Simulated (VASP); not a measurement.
These are PBE GGA, VASP's PBE PAW potentials (set 64) (plane waves; VASP) values and carry that method's errors.

Input for VASP

**INCAR**
```
ALGO=Fast
EDIFF=1E-5
EDIFFG=-0.03
ENCUT=400
GGA=PE
IBRION=2
ISIF=2
ISMEAR=1
ISYM=0
LASPH=.True.
LCHARG=.False.
LREAL=Auto
LWAVE=.False.
NELM=100
NELMIN=4
NSW=60
PREC=Normal
SIGMA=0.1
SYSTEM=Al37
```

File POSCAR:
```
Al37
1.0
  8.5611533239   0.0000000000   0.0000000000
  4.2805771602   7.4141765086   0.0000000000
  0.0000000000   0.0000000000  20.9409509635
Al
37
Cartesian
  0.0000000000   0.0000000000   6.9753888840
  2.8537149209   0.0000000000   6.9753888840
  5.7074384030   0.0000000000   6.9753888840
  1.4268576265   2.4713896981   6.9753888840
  4.2805725475   2.4713896981   6.9753888840
  7.1342960295   2.4713896981   6.9753888840
  2.8537195337   4.9427868105   6.9753888840
  5.7074344546   4.9427868105   6.9753888840
  8.5611579366   4.9427868105   6.9753888840
  1.4268575158   0.8237965660   9.3054466158
  4.2805724367   0.8237965660   9.3054466158
  7.1342959188   0.8237965660   9.3054466158
  2.8537151424   3.2951862642   9.3054466158
  5.7074300633   3.2951862642   9.3054466158
  8.5611535453   3.2951862642   9.3054466158
  4.2805770495   5.7665833765   9.3054466158
  7.1342919704   5.7665833765   9.3054466158
  9.9880154525   5.7665833765   9.3054466158
  0.0000001107   1.6475931321  11.6355043477
  2.8537150316   1.6475931321  11.6355043477
  5.7074385137   1.6475931321  11.6355043477
  1.4268620178   4.1189902444  11.6355043477
  4.2805769388   4.1189902444  11.6355043477
  7.1343004208   4.1189902444  11.6355043477
  2.8537196444   6.5903799426  11.6355043477
  5.7074345653   6.5903799426  11.6355043477
  8.5611580474   6.5903799426  11.6355043477
  0.0000000000   0.0000000000  13.9655620795
  2.8537149209   0.0000000000  13.9655620795
  5.7074384030   0.0000000000  13.9655620795
  1.4268576265   2.4713896981  13.9655620795
  4.2805725475   2.4713896981  13.9655620795
  7.1342960295   2.4713896981  13.9655620795
  2.8537195337   4.9427868105  13.9655620795
  5.7074344546   4.9427868105  13.9655620795
  8.5611579366   4.9427868105  13.9655620795
  5.7074300633   3.2951862642  15.4606831554
```

### KPOINTS
```
kpoints
0
Monkhorst-Pack
 3 3 1
```

POTCAR, in this order: Al (PBE.64 set). Program: vasp_std.

The resulting files:

OSZICAR:
```
...
RMM:   5    -0.130458209812E+03   -0.29051E-04   -0.46164E-04   983   0.656E-02    0.869E-02
RMM:   6    -0.130458214388E+03   -0.45757E-05   -0.81827E-05   718   0.267E-02
   9 F= -.13045821E+03 E0= -.13046051E+03  d E =-.528199E-01
       N       E                     dE             d eps       ncg     rms          rms(c)
DAV:   1    -0.130460093961E+03   -0.18841E-02   -0.11730E-01   840   0.104E+00    0.131E-01
RMM:   2    -0.130460571026E+03   -0.47707E-03   -0.44509E-03   820   0.215E-01    0.671E-02
RMM:   3    -0.130460280451E+03    0.29057E-03   -0.12326E-03   933   0.110E-01    0.369E-02
RMM:   4    -0.130460199434E+03    0.81018E-04   -0.25355E-04   853   0.507E-02    0.326E-02
RMM:   5    -0.130460204217E+03   -0.47835E-05   -0.48640E-05   585   0.238E-02
  10 F= -.13046020E+03 E0= -.13046235E+03  d E =-.548097E-01
       N       E                     dE             d eps       ncg     rms          rms(c)
DAV:   1    -0.130471525494E+03   -0.11326E-01   -0.21216E-01   760   0.144E+00    0.162E-01
RMM:   2    -0.130471469136E+03    0.56358E-04   -0.75331E-03   794   0.299E-01    0.529E-02
RMM:   3    -0.130471711236E+03   -0.24210E-03   -0.21111E-03   909   0.148E-01    0.494E-02
RMM:   4    -0.130471614728E+03    0.96508E-04   -0.51601E-04   992   0.691E-02    0.595E-02
RMM:   5    -0.130471614602E+03    0.12602E-06   -0.51993E-05   606   0.245E-02
  11 F= -.13047161E+03 E0= -.13047402E+03  d E =-.114104E-01
       N       E                     dE             d eps       ncg     rms          rms(c)
DAV:   1    -0.130476464179E+03   -0.48495E-02   -0.24138E-01   806   0.154E+00    0.151E-01
RMM:   2    -0.130476421109E+03    0.43070E-04   -0.85147E-03   796   0.319E-01    0.606E-02
RMM:   3    -0.130476622871E+03   -0.20176E-03   -0.23283E-03   898   0.159E-01    0.616E-02
RMM:   4    -0.130476597578E+03    0.25294E-04   -0.59370E-04  1014   0.749E-02    0.791E-02
RMM:   5    -0.130476599855E+03   -0.22772E-05   -0.51052E-05   598   0.247E-02
  12 F= -.13047660E+03 E0= -.13047946E+03  d E =-.163956E-01
       N       E                     dE             d eps       ncg     rms          rms(c)
DAV:   1    -0.130476739743E+03   -0.14217E-03   -0.13636E-02   848   0.363E-01    0.872E-02
RMM:   2    -0.130476729782E+03    0.99607E-05   -0.53689E-04   818   0.795E-02    0.680E-02
RMM:   3    -0.130476807826E+03   -0.78044E-04   -0.22733E-04   826   0.418E-02    0.445E-02
RMM:   4    -0.130476739977E+03    0.67849E-04   -0.99576E-05   688   0.250E-02    0.940E-03
RMM:   5    -0.130476736502E+03    0.34748E-05   -0.18232E-05   468   0.154E-02
  13 F= -.13047674E+03 E0= -.13047971E+03  d E =-.165323E-01
       N       E                     dE             d eps       ncg     rms          rms(c)
DAV:   1    -0.130481872862E+03   -0.51329E-02   -0.12604E-01   752   0.112E+00    0.122E-01
RMM:   2    -0.130481890449E+03   -0.17587E-04   -0.45634E-03   797   0.226E-01    0.539E-02
RMM:   3    -0.130481903823E+03   -0.13374E-04   -0.11989E-03   921   0.112E-01    0.441E-02
RMM:   4    -0.130481771663E+03    0.13216E-03   -0.32273E-04   889   0.539E-02    0.388E-02
RMM:   5    -0.130481773140E+03   -0.14772E-05   -0.51140E-05   593   0.246E-02
  14 F= -.13048177E+03 E0= -.13048519E+03  d E =-.503664E-02
       N       E                     dE             d eps       ncg     rms          rms(c)
DAV:   1    -0.130484082024E+03   -0.23104E-02   -0.12435E-01   798   0.111E+00    0.130E-01
RMM:   2    -0.130484089167E+03   -0.71433E-05   -0.47105E-03   796   0.228E-01    0.582E-02
RMM:   3    -0.130484092498E+03   -0.33308E-05   -0.12384E-03   911   0.113E-01    0.465E-02
RMM:   4    -0.130483945136E+03    0.14736E-03   -0.34901E-04   883   0.558E-02    0.405E-02
RMM:   5    -0.130483947486E+03   -0.23494E-05   -0.60420E-05   637   0.261E-02
  15 F= -.13048395E+03 E0= -.13048780E+03  d E =-.721098E-02
       N       E                     dE             d eps       ncg     rms          rms(c)
DAV:   1    -0.130484066553E+03   -0.12142E-03   -0.97285E-03   864   0.309E-01    0.428E-02
RMM:   2    -0.130484061323E+03    0.52304E-05   -0.44468E-04   823   0.674E-02    0.195E-02
RMM:   3    -0.130484058146E+03    0.31766E-05   -0.11501E-04   792   0.335E-02    0.156E-02
RMM:   4    -0.130484043609E+03    0.14537E-04   -0.29606E-05   520   0.180E-02    0.107E-02
RMM:   5    -0.130484044296E+03   -0.68646E-06   -0.80141E-06   438   0.117E-02
  16 F= -.13048404E+03 E0= -.13048801E+03  d E =-.730779E-02
       N       E                     dE             d eps       ncg     rms          rms(c)
DAV:   1    -0.130487951904E+03   -0.39083E-02   -0.15210E-01   742   0.124E+00    0.115E-01
RMM:   2    -0.130487960391E+03   -0.84863E-05   -0.41269E-03   782   0.227E-01    0.488E-02
RMM:   3    -0.130488068781E+03   -0.10839E-03   -0.13960E-03   904   0.127E-01    0.324E-02
RMM:   4    -0.130488092346E+03   -0.23566E-04   -0.33980E-04   960   0.580E-02    0.407E-02
RMM:   5    -0.130488080375E+03    0.11972E-04   -0.31314E-05   525   0.197E-02    0.375E-02
RMM:   6    -0.130488083774E+03   -0.33990E-05   -0.11183E-05   448   0.129E-02
  17 F= -.13048808E+03 E0= -.13049282E+03  d E =-.403948E-02
       N       E                     dE             d eps       ncg     rms          rms(c)
DAV:   1    -0.130489393418E+03   -0.13130E-02   -0.77859E-02   780   0.887E-01    0.956E-02
RMM:   2    -0.130489393131E+03    0.28676E-06   -0.21175E-03   785   0.163E-01    0.401E-02
RMM:   3    -0.130489450852E+03   -0.57721E-04   -0.73742E-04   899   0.915E-02    0.200E-02
RMM:   4    -0.130489466861E+03   -0.16009E-04   -0.17927E-04   858   0.428E-02    0.262E-02
RMM:   5    -0.130489458928E+03    0.79324E-05   -0.19328E-05   479   0.166E-02
  18 F= -.13048946E+03 E0= -.13049469E+03  d E =-.541463E-02
       N       E                     dE             d eps       ncg     rms          rms(c)
DAV:   1    -0.130487855473E+03    0.16114E-02   -0.31437E-01   740   0.178E+00    0.161E-01
RMM:   2    -0.130487924710E+03   -0.69237E-04   -0.85473E-03   786   0.327E-01    0.703E-02
RMM:   3    -0.130488107650E+03   -0.18294E-03   -0.27798E-03   891   0.181E-01    0.471E-02
RMM:   4    -0.130488177913E+03   -0.70263E-04   -0.71776E-04  1038   0.861E-02    0.603E-02
RMM:   5    -0.130488174124E+03    0.37894E-05   -0.52707E-05   598   0.253E-02
  19 F= -.13048817E+03 E0= -.13049430E+03  d E =-.412983E-02
       N       E                     dE             d eps       ncg     rms          rms(c)
DAV:   1    -0.130489427101E+03   -0.12492E-02   -0.17066E-01   740   0.132E+00    0.170E-01
RMM:   2    -0.130489497232E+03   -0.70131E-04   -0.45463E-03   784   0.238E-01    0.731E-02
RMM:   3    -0.130489599626E+03   -0.10239E-03   -0.15224E-03   883   0.132E-01    0.162E-02
RMM:   4    -0.130489638340E+03   -0.38714E-04   -0.39543E-04   978   0.629E-02    0.260E-02
RMM:   5    -0.130489628237E+03    0.10102E-04   -0.35995E-05   536   0.205E-02    0.245E-02
RMM:   6    -0.130489628518E+03   -0.28076E-06   -0.96212E-06   448   0.124E-02
  20 F= -.13048963E+03 E0= -.13049512E+03  d E =-.558422E-02
       N       E                     dE             d eps       ncg     rms          rms(c)
DAV:   1    -0.130491987595E+03   -0.23594E-02   -0.16020E-01   748   0.128E+00    0.139E-01
RMM:   2    -0.130491886877E+03    0.10072E-03   -0.58307E-03   803   0.258E-01    0.478E-02
RMM:   3    -0.130491982369E+03   -0.95492E-04   -0.12960E-03   893   0.124E-01    0.381E-02
RMM:   4    -0.130491986495E+03   -0.41259E-05   -0.38864E-04   984   0.608E-02    0.492E-02
RMM:   5    -0.130491973453E+03    0.13043E-04   -0.31954E-05   526   0.204E-02    0.449E-02
RMM:   6    -0.130491976044E+03   -0.25915E-05   -0.15646E-05   458   0.138E-02
  21 F= -.13049198E+03 E0= -.13049781E+03  d E =-.234753E-02
```

File OUTCAR:
```
------------------------ aborting loop because EDIFF is reached ----------------------------------------
  FORCE on cell =-STRESS in cart. coord.  units (eV):
  Direction    XX          YY          ZZ          XY          YZ          ZX
  --------------------------------------------------------------------------------------
  Total       -7.3039798     -7.3036872     -0.2677629     -0.0002728      0.0005746      0.0009989
  in kB       -8.8039699     -8.8036173     -0.3227523     -0.0003288      0.0006926      0.0012040
  external PRESSURE =      -5.9767798 kB  Pullay stress =       0.0000000 kB
  volume of cell :     1329.20
      direct lattice vectors                 reciprocal lattice vectors
     8.561153324  0.000000000  0.000000000     0.116806692 -0.067438381  0.000000000
     4.280577160  7.414176509  0.000000000     0.000000000  0.134876746  0.000000000
     0.000000000  0.000000000 20.940950964     0.000000000  0.000000000  0.047753323
 POSITION                                       TOTAL-FORCE (eV/Angst)
 -----------------------------------------------------------------------------------
     12.83060      7.40775      6.96900        -0.015574     -0.008987     -0.008099
      7.14542      7.40775      6.96899         0.015646     -0.008992     -0.008091
      5.70743      0.00972      6.97071         0.000034     -0.013509     -0.017593
      9.98801      2.48424      6.96899         0.000031      0.018044     -0.008092
      4.28449      2.47365      6.94319        -0.003220     -0.001860      0.003944
      7.13038      2.47365      6.94319         0.003291     -0.001856      0.003944
      2.86213      4.93792      6.97071        -0.011685      0.006783     -0.017593
      5.70743      4.93826      6.94319         0.000039      0.003774      0.003942
      8.55273      4.93792      6.97071         0.011755      0.006785     -0.017587
      1.42686      0.82380      9.28236         0.000039      0.000023      0.024633
      4.28499      0.83065      9.30742        -0.006444     -0.003104      0.012461
      7.12987      0.83065      9.30742         0.006513     -0.003100      0.012459
      2.86186      3.29558      9.30742        -0.005910     -0.004030      0.012458
      5.70743      3.29519      9.31686         0.000039      0.000021      0.002801
      8.55301      3.29559      9.30742         0.005327     -0.004405      0.013079
      4.28430      5.75933      9.30742         0.000574      0.007191      0.012459
      7.13057      5.75933      9.30742        -0.001151      0.006814      0.013081
      9.98801      5.76658      9.29163         0.000031      0.000020     -0.005497
      8.55852      1.64912     11.57347        -0.005285      0.003092     -0.000244
      2.85635      1.64912     11.57347         0.005361      0.003099     -0.000246
      5.70744      1.64355     11.63324         0.000035      0.001029     -0.009841
      9.98801      4.11664     11.58226         0.000035     -0.009764     -0.002368
      4.27708      4.12101     11.63324         0.000907     -0.000484     -0.009834
      7.13780      4.12101     11.63324        -0.000838     -0.000485     -0.009835
     11.41691      6.59156     11.58226         0.008504      0.004910     -0.002369
      5.70744      6.58734     11.57347         0.000032     -0.006124     -0.000245
      8.55912      6.59155     11.58226        -0.008436      0.004912     -0.002370
     12.83738      7.41166     13.86527         0.000937      0.000541      0.012259
      7.13865      7.41167     13.86527        -0.000868      0.000537      0.012258
      5.70744      0.00610     13.95484         0.000037     -0.002388     -0.011142
      9.98801      2.47642     13.86527         0.000031     -0.001020      0.012256
      4.22850      2.44133     14.03248         0.016470      0.009508     -0.007616
      7.18638      2.44133     14.03248        -0.016399      0.009508     -0.007620
      2.85900      4.93973     13.95484        -0.002050      0.001226     -0.011141
      5.70744      5.00292     14.03248         0.000036     -0.018955     -0.007619
      8.55587      4.93973     13.95484         0.002122      0.001224     -0.011144
      5.70744      3.29519     16.08907         0.000034      0.000020      0.024151
 -----------------------------------------------------------------------------------
    total drift:                               -0.001281     -0.000740     -0.089880
  FREE ENERGIE OF THE ION-ELECTRON SYSTEM (eV)
  ---------------------------------------------------
  free  energy   TOTEN  =      -130.4919760443 eV

  energy  without entropy=     -130.5094781810  energy(sigma->0) =     -130.49781009

 reached required accuracy - stopping structural energy minimisation
```
(Selected blocks of OUTCAR.)

CONTCAR:
```
Al37
   1.00000000000000
     8.5611533238999993    0.0000000000000000    0.0000000000000000
     4.2805771602000000    7.4141765085999998    0.0000000000000000
     0.0000000000000000    0.0000000000000000   20.9409509635000006
  Al
    37
Direct
     0.9991332573073227    0.9991331221202686    0.3327928179477053
     0.3350665100358898    0.9991331734252052    0.3327926375171567
     0.6660110352747821    0.0013108602905185    0.3328745783485493
     0.9991332396636100    0.3350665272341324    0.3327926488738916
     0.3336379427785321    0.3336379697003446    0.3315601880160666
     0.6660570381062370    0.3336379391956840    0.3315602629996071
     0.0013108984290423    0.6660110482932631    0.3328745837750341
     0.3336378888875841    0.6660570905707074    0.3315602778657353
     0.6660110024660419    0.6660110334343308    0.3328745263645706
     0.1111108414505873    0.1111108236241788    0.4432635786373966
     0.4444977332665422    0.1120355096173082    0.4444603355859437
     0.7767992443237377    0.1120355911175708    0.4444603686251688
     0.1120354790358342    0.4444977641672363    0.4444603432095715
     0.4444442028809870    0.4444442354678221    0.4449109465476134
     0.7767993893394822    0.4444980156925902    0.4444604009113942
     0.1120355512132781    0.7767992463047657    0.4444603576640980
     0.4444979959374029    0.7767994254838276    0.4444603861354158
     0.7777776855260335    0.7777775934137782    0.4437062033219644
     0.8884783818949726    0.2224277602744864    0.5526714605034689
     0.2224275418987922    0.2224274623290045    0.5526714647575018
     0.5558282496326072    0.2216772481829504    0.5555257376281316
     0.8890474453132944    0.5552388904754592    0.5530913142246867
     0.2216772926714349    0.5558282483322007    0.5555256925389819
     0.5558282204471477    0.5558282732889310    0.5555257540451928
     0.8890475227485739    0.8890475089940798    0.5530912546773911
     0.2224277815426689    0.8884784205936589    0.5526714585955064
     0.5552389102627412    0.8890474211144543    0.5530913254138078
     0.9996611970151196    0.9996612134656820    0.6621127503543208
     0.3340111860798701    0.9996613369847271    0.6621127934856043
     0.6662552905460529    0.0008229975073144    0.6663899497935784
     0.9996613117227139    0.3340112342735007    0.6621128084302647
     0.3292781035726355    0.3292781259931069    0.6700976256603175
     0.6747778066892853    0.3292779804406937    0.6700977186840877
     0.0008229990119529    0.6662552876833517    0.6663899438902317
     0.3292779759861520    0.6747777820879571    0.6700977119655321
     0.6662552522511569    0.6662552495217140    0.6663901802141728
     0.4444445947898980    0.4444445893031915    0.7683066127903353
```

The cell holds a wide vacuum, so values per volume refer to the whole cell.

The cell is a thin slab with vacuum, built from Al (fcc): Al adatom in a threefold hollow site of the close-packed face, relaxed as one end point of a hop between hollow sites.
